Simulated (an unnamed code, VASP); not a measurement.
## Ru8F (F/Ru(0001)): VASP beside the unnamed code

One calculation is typed for both programs; each brings its own data sets. How far apart do they land? Of the first pair: The structure shown is the start of the unnamed-code relaxation below; VASP solves that cell, so the two are compared at the walk's first step.

Method: plane waves, with VASP 6.6.1 beside it; PBE, in the unnamed code.

## Step 1: The structure

The cell holds 18 atoms: 16 Ru and 2 F. Its edges and angles: a = 5.400 Å, b = 5.400 Å, c = 25.775 Å, α = 90.0°, β = 90.0°, γ = 60.0°. Vacuum lies along c.

## Step 2: unnamed code: relaxation, PBE

The unnamed code runs on its PAW soft_1 files.

The two programs are compared at the cell with which this relaxation starts, whose forces are those of its first step.

Input file input.yaml:

```yaml
crystal:
  lattice:
    - [5.4, 0.0, 0.0]
    - [2.7, 4.6765371804, 0.0]
    - [0.0, 0.0, 25.774763306]
  atoms:
    - { symbol: Ru, position: [0.3333333333, 0.3333333333, 0.3491787642] }
    - { symbol: Ru, position: [0.0, 0.0, 0.4321436387] }
    - { symbol: Ru, position: [0.3333333333, 0.3333333333, 0.5158555793] }
    - { symbol: Ru, position: [0.0, 0.0, 0.5967564375] }
    - { symbol: Ru, position: [0.3333333333, 0.8333333333, 0.3491787642] }
    - { symbol: Ru, position: [0.0, 0.5, 0.4321436387] }
    - { symbol: Ru, position: [0.3333333333, 0.8333333333, 0.5158555793] }
    - { symbol: Ru, position: [0.0, 0.5, 0.5967564375] }
    - { symbol: Ru, position: [0.8333333333, 0.3333333333, 0.3491787642] }
    - { symbol: Ru, position: [0.5, 0.0, 0.4321436387] }
    - { symbol: Ru, position: [0.8333333333, 0.3333333333, 0.5158555793] }
    - { symbol: Ru, position: [0.5, 0.0, 0.5967564375] }
    - { symbol: Ru, position: [0.8333333333, 0.8333333333, 0.3491787642] }
    - { symbol: Ru, position: [0.5, 0.5, 0.4321436387] }
    - { symbol: Ru, position: [0.8333333333, 0.8333333333, 0.5158555793] }
    - { symbol: Ru, position: [0.5, 0.5, 0.5967564375] }
    - { symbol: F, position: [0.1666666667, 0.1666666667, 0.6508212358] }
    - { symbol: F, position: [0.6666666667, 0.1666666667, 0.6508212358] }
kpoints:
  mp_grid: { grid: [6, 6, 1] }
hamiltonian:
  xc: pbe
  pseudopotentials: { kind: paw, paw: { folder: soft_1 } }
scf:
  occupations: { method: fermi_dirac, width: 0.1 }
  convergence: { dr2_threshold: 1.0e-08 }
efield:
  axis: 3
  dipole_correction: true
  ramp_position: 0.97
  ramp_width: 0.06
relax:
  f_tol: 0.02
  max_steps: 60
  constraints: [{ sites: [0, 1, 4, 5, 8, 9, 12, 13] }]
output:
  dos: { projected: true, e_range: [-8, 4] }
  write_potential: true
  write_density: true
  volumetric_format: npy
  elf: true
```

Run with:

```bash
dft run input.yaml --threads 4 --pin off --max-ram 16384MiB --backend cpu --events-out ev --progress --plain --runs-dir out
```

Numbers of over 12 decimals in the logs are rounded to 6 here.

Log:

```text
Engine: dft, aarch64-unknown-linux-gnu
Pseudopotentials: kind: paw
Pseudopotential: Ru, paw, valence charge 16, recommended cutoff 420 eV (normal), soft_1/Ru.paw
Pseudopotential: F, paw, valence charge 7, recommended cutoff 420 eV (normal), soft_1/F.paw
Functional definition: PBE
  parameter kappa = 0.804
  parameter beta = 0.066725
  exchange = pbe_x(kappa = kappa, mu = beta*pi^2/3)
  correlation = pbe_c(beta = beta)
Crystal: 18 atoms, lattice volume = 650.898 Å³
Basis set: ecut = 420 eV, 12645 PW (Γ), exchange–correlation on 80×80×360 points (8 copies of the dense FFT grid, shifted against one another)
Bands: 162, of which v1, the nominal top of the filled ones, is band 135 counted from 1 (134 counted from 0)
Symmetry: 4 space group operations
Space group: Pm (ITA 6), of the structure as read, at distance tolerance 8.7e-5 Å
k-points: 13 of 36 (time reversal used)
Non-local potential: Ru, projectors of the file, l = 0: 3, l = 1: 2, l = 2: 2, l = 3: 1
Non-local potential: F, projectors of the file, l = 0: 2, l = 1: 2, l = 2: 1
PAW form: soft (Blöchl's): semilocal exchange-correlation on the pseudo side does not see the compensation charge
PAW one-centre angular grid: Ru, 590 points (default); XC on 64 Gauss nodes
PAW one-centre angular grid: F, 110 points (default); XC on 64 Gauss nodes
Initial density: superposition of atomic densities (neutral atoms: chi_scale 0, normalization atom)
Initial wavefunctions: pseudopotential atomic-orbital guess
Functional: x = pbe(κ = 0.804, μ = 0.219515), c = pbe(β = 0.066725)
SCF iter   1: F=—  HF=-95679.064647 eV  |F-HF|=—  |Δ(HF+E_count)|=         —  Δρ=7.32e-2  dr2=5.18e1  ethr=3.10e-3  p=-0.000 e·Å  D=-2.95e-7 V/Å  ΔV_dip=0.00 eV  dr2_dipole=7.88e-1  V_vac-E_F(+/−)=5.83/5.83 eV  ⟨swp⟩=8.6  Hψ=9224  notcnv=0
efield: sawtooth ramp at fractional position 0.9700 (set: `efield.ramp_position`, or a place that a band, a saddle search or an elastic batch's reference lends), width 0.0600; the density the first Hamiltonian is built on has a dipole p = -0.000 e·Å; the dipole correction subtracts the counter field D = -2.95e-7 V/Å, which shifts the + side's vacuum level by +0.00 eV against the − side's; the planar-averaged density in the ramp window peaks in size at 3.3e-6 e/Å³
preconditioner: auto → LDOS  [metal: Δε(μ)=0.001 eV  Ē_g=5.955 eV  σ=0.100 eV  W_gap=0.00  n_scr=126 (ndim 8)  ℏωp=17.3 eV  f_vac=0.591  D(μ)=17.72/eV (n_scr^D=108)  β→1.0]
SCF iter   2: F=—  HF=-95679.430711 eV  |F-HF|=—  |Δ(HF+E_count)|=   3.66e-1  Δρ=7.01e-2  dr2=4.45e1  ethr=3.10e-3  p=0.083 e·Å  D=2.32e-2 V/Å  ΔV_dip=-0.60 eV  dr2_dipole=5.81e-2  V_vac-E_F(+/−)=4.40/5.00 eV  ⟨swp⟩=4.0  Hψ=5997  notcnv=0  defer=2
SCF iter   3: F=—  HF=-95667.737518 eV  |F-HF|=—  |Δ(HF+E_count)|=    1.17e1  Δρ=7.46e-3  dr2=4.82e-1  ethr=3.10e-3  p=0.026 e·Å  D=7.23e-3 V/Å  ΔV_dip=-0.19 eV  dr2_dipole=2.42e-3  V_vac-E_F(+/−)=5.10/5.28 eV  ⟨swp⟩=3.0  Hψ=5733  notcnv=0  defer=3
SCF iter   4: F=—  HF=-95667.688230 eV  |F-HF|=—  |Δ(HF+E_count)|=   4.93e-2  Δρ=3.12e-3  dr2=1.55e-1  ethr=1.78e-4  p=0.003 e·Å  D=8.91e-4 V/Å  ΔV_dip=-0.02 eV  dr2_dipole=1.06e-3  V_vac-E_F(+/−)=5.08/5.10 eV  ⟨swp⟩=3.2  Hψ=4926  notcnv=0  defer=2
SCF iter   5: F=—  HF=-95667.662300 eV  |F-HF|=—  |Δ(HF+E_count)|=   2.59e-2  Δρ=1.03e-3  dr2=8.58e-3  ethr=5.75e-5  p=-0.006 e·Å  D=-1.54e-3 V/Å  ΔV_dip=0.04 eV  dr2_dipole=3.67e-5  V_vac-E_F(+/−)=5.12/5.08 eV  ⟨swp⟩=2.1  Hψ=3135  notcnv=0  defer=2
SCF iter   6: F=—  HF=-95667.663865 eV  |F-HF|=—  |Δ(HF+E_count)|=   1.57e-3  Δρ=3.68e-4  dr2=1.27e-3  ethr=3.18e-6  p=-0.013 e·Å  D=-3.62e-3 V/Å  ΔV_dip=0.09 eV  dr2_dipole=3.97e-5  V_vac-E_F(+/−)=5.15/5.06 eV  ⟨swp⟩=2.1  Hψ=3083  notcnv=0  defer=2
SCF iter   7: F=—  HF=-95667.664366 eV  |F-HF|=—  |Δ(HF+E_count)|=   5.01e-4  Δρ=1.02e-4  dr2=3.17e-4  ethr=4.72e-7  p=-0.016 e·Å  D=-4.58e-3 V/Å  ΔV_dip=0.12 eV  dr2_dipole=5.29e-5  V_vac-E_F(+/−)=5.16/5.04 eV  ⟨swp⟩=2.1  Hψ=3084  notcnv=0  defer=2
SCF iter   8: F=—  HF=-95667.664428 eV  |F-HF|=—  |Δ(HF+E_count)|=   6.19e-5  Δρ=4.35e-5  dr2=2.95e-5  ethr=1.17e-7  p=-0.018 e·Å  D=-4.91e-3 V/Å  ΔV_dip=0.13 eV  dr2_dipole=6.16e-6  V_vac-E_F(+/−)=5.17/5.04 eV  ⟨swp⟩=2.0  Hψ=2900  notcnv=0  defer=2
SCF iter   9: F=—  HF=-95667.664434 eV  |F-HF|=—  |Δ(HF+E_count)|=   6.62e-6  Δρ=1.27e-5  dr2=1.81e-6  ethr=1.09e-8  p=-0.018 e·Å  D=-4.92e-3 V/Å  ΔV_dip=0.13 eV  dr2_dipole=4.32e-8  V_vac-E_F(+/−)=5.17/5.04 eV  ⟨swp⟩=2.5  Hψ=3361  notcnv=0  defer=2
SCF iter  10: F=—  HF=-95667.665035 eV  |F-HF|=—  |Δ(HF+E_count)|=   6.01e-4  Δρ=3.90e-6  dr2=1.92e-7  ethr=6.71e-10  p=-0.018 e·Å  D=-4.93e-3 V/Å  ΔV_dip=0.13 eV  dr2_dipole=1.97e-8  V_vac-E_F(+/−)=5.17/5.04 eV  ⟨swp⟩=2.8  Hψ=3664  notcnv=0  defer=2
[...]
atom   5  Ru    -0.00000000     0.06394090     0.50234426
  atom   6  Ru     0.00000000     0.07092280    -0.35033026
  atom   7  Ru    -0.00000000     0.01879844    -0.00006465
  atom   8  Ru    -0.00000000    -0.00786704    -0.00316122
  atom   9  Ru     0.00000000    -0.02447332     0.37961513
  atom  10  Ru     0.00000000    -0.11770253    -0.53426539
  atom  11  Ru     0.00000000     0.00132212     0.00600756
  atom  12  Ru     0.00000000    -0.00622251     0.00507346
  atom  13  Ru    -0.00000000     0.06394090     0.50234426
  atom  14  Ru     0.00000000     0.07092280    -0.35033026
  atom  15  Ru    -0.00000000     0.01879844    -0.00006465
  atom  16  Ru    -0.00000000    -0.00786704    -0.00316122
  atom  17  F     -0.00000000     0.00126491    -0.00525033
  atom  18  F     -0.00000000     0.00126491    -0.00525033
  max |Σ_I F_I| component: 6.29e-5 eV/Å
--- Band table (eV; the first three rows and the last of 13) ---
  k-point 0: bands = [... 131 lower, 4.5944, 4.8478, 4.9299, 5.1500, 5.1950, 5.3626, 5.3678, 5.4096, ... 23 higher]
  k-point 1: bands = [... 131 lower, 4.3896, 4.4156, 4.5119, 4.8079, 4.9898, 5.1651, 5.1894, 5.2233, ... 23 higher]
  k-point 2: bands = [... 131 lower, 3.8800, 3.9231, 3.9942, 4.0820, 4.1998, 4.5147, 4.5273, 4.6233, ... 23 higher]
  k-point 12: bands = [... 131 lower, 3.5979, 3.7428, 3.8213, 3.9591, 4.0225, 4.0653, 4.3210, 4.3634, ... 23 higher]
--- Relaxed structure (8 steps of the walk, 8 accepted, 0 SCFs on fresh bases) ---
  F+E_penalty+E_count = -95668.42678978 eV   max|allowed force component| = 1.880e-2 eV/Å
  atoms:
    - { symbol: Ru, position: [0.333333, 0.333333, 0.349179] }
    - { symbol: Ru, position: [-4.895775143276421e-17, 0.0, 0.432144] }
    - { symbol: Ru, position: [0.332958, 0.334083, 0.515522] }
    - { symbol: Ru, position: [0.0013148, -0.0026296, 0.595971] }
    - { symbol: Ru, position: [0.333333, 0.833333, 0.349179] }
    - { symbol: Ru, position: [2.7755575615628914e-17, 0.500000, 0.432144] }
    - { symbol: Ru, position: [0.334396, 0.831208, 0.516923] }
    - { symbol: Ru, position: [0.00693002, 0.486140, 0.596534] }
    - { symbol: Ru, position: [0.83333333335, 0.333333, 0.349179] }
    - { symbol: Ru, position: [0.500000, 0.0, 0.432144] }
    - { symbol: Ru, position: [0.832958, 0.334083, 0.515522] }
    - { symbol: Ru, position: [0.501315, -0.0026296, 0.595971] }
    - { symbol: Ru, position: [0.833333, 0.833333, 0.349179] }
    - { symbol: Ru, position: [0.500000, 0.500000, 0.432144] }
    - { symbol: Ru, position: [0.834396, 0.831208, 0.516923] }
    - { symbol: Ru, position: [0.506930, 0.486140, 0.596534] }
    - { symbol: F, position: [0.139221, 0.221557, 0.661472] }
    - { symbol: F, position: [0.639221, 0.221557, 0.661472] }
```

It took 6.3 min on 4 threads of Arm Neoverse V1, shared host; peak memory 2.9 GiB.

In the SCF lines HF is the Harris–Foulkes energy and dr2 the Hartree energy of the density residual, in eV; the loop may stop once dr2 is under the threshold and the program's other checks hold. Hψ counts applications of the Hamiltonian.

(Part 1 of 3 ends here.)

[Lines on the potential files, build, host, timing and source positions are cut from VASP's logs without a mark.]

[Logs are printed without paths, hosts, clocks, repeated set-up lines and the standing remarks that a program may print on its own settings, such as how far it seeks lower states.]

[Hosts, paths, dates, database ids (printed as entryN), source tags and the programs' standing remarks are cut or masked in the printed files.]

[VASP runs that did not converge can be left out without a line of their own.]
